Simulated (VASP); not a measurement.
```
CsI
1.0
    4.58792     0.00000     0.00000
    0.00000     4.53787     0.00000
    0.00000     0.00000     4.53051
Cs I
1 1
Direct
  0.00000   0.00000   0.00000
  0.51550   0.50000   0.50000
```

Method: PBE GGA, VASP's PBE PAW potentials (set 64) (plane waves; VASP 6.6.1). Settings: 400 eV cut-off, 5×5×5 Γ-centred mesh, Gaussian smearing of 0.050 eV, potentials Cs_sv I.

### Question
Estimate the energy per atom (σ→0), largest force.

### Answer

| Property | Value |
|---|---|
| energy per atom (σ→0) | -261.4 kJ/mol of atoms |
| largest force | 0.060 eV/Å |

The absolute energy has meaning only against runs of the same code, potentials and settings.

The compound is CsI in the CsCl type structure. The cell was not relaxed at this level, atoms are displaced from their ideal sites.
